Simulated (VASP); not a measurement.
Runs of VASP 6.6.1 on YAu2. The structure is tetragonal, space group P4/mmm (No. 123). The conventional cell has a = 4.250 Å, b = 4.250 Å, c = 4.211 Å, α = 90.00°, β = 90.00°, γ = 90.00°. Around Y (site symmetry 4/mmm) lie 8 Au at 2.99 Å. Around Au (site symmetry mmm) lie 4 Y at 2.99 Å and 4 Au at 3.01 Å. The cell was built by a generator and needn't be a form met in nature.

```tsv
potentials or basis	other keys	gap on the mesh (eV)	pressure (GPa)	relaxed volume (Å³/atom)
VASP PAW PBE potentials, release 54 (Y_sv, Au)	-	none	0.0	25.33
VASP PAW PBE potentials, release 64 (Y_sv_GW, Au_GW)	-	none	0.0	25.29
VASP PAW PBE potentials, release 64 (Y_sv_GW, Au_sv_GW)	-	none	0.0	(a)
VASP PAW PBE potentials, release 64 (Y_sv, Au)	EDIFF = 1e-08; EDIFFG = 0.001; ISYM = 1	none	0.0	-
VASP PAW PBE potentials, release 64 (Y_sv, Au)	-	none	0.0	25.33
```

Alike in all rows: task relaxation of cell and atoms; level PBE; no spin polarisation; cell relaxed; k mesh 6 × 6 × 6; cutoff (eV) 600; smearing fermi-dirac 0.05 eV.

Problem. Estimate the missing entries.

Solution. (a) 25.30.

Caveats: the relaxation stopped at its first step, so nothing moved (some runs).

A k mesh can miss the band edges, and the runs leave out spin-orbit coupling on Au, Y.

A gap of «none» marks a metal or a gap under the smearing width.

The runs don't all hold the same shells in valence.

Time and hardware: 5 timed runs behind this (PBE cell relaxation; inputs of 3 atoms) took 47 s to 11 min of wall time each (median 58 s), on one MPI rank of Intel Xeon 6975P-C (Granite Rapids). Launch command: `mpirun -np 1 vasp_std > vasp.out`. The hosts were shared with other jobs, which can slow a run.
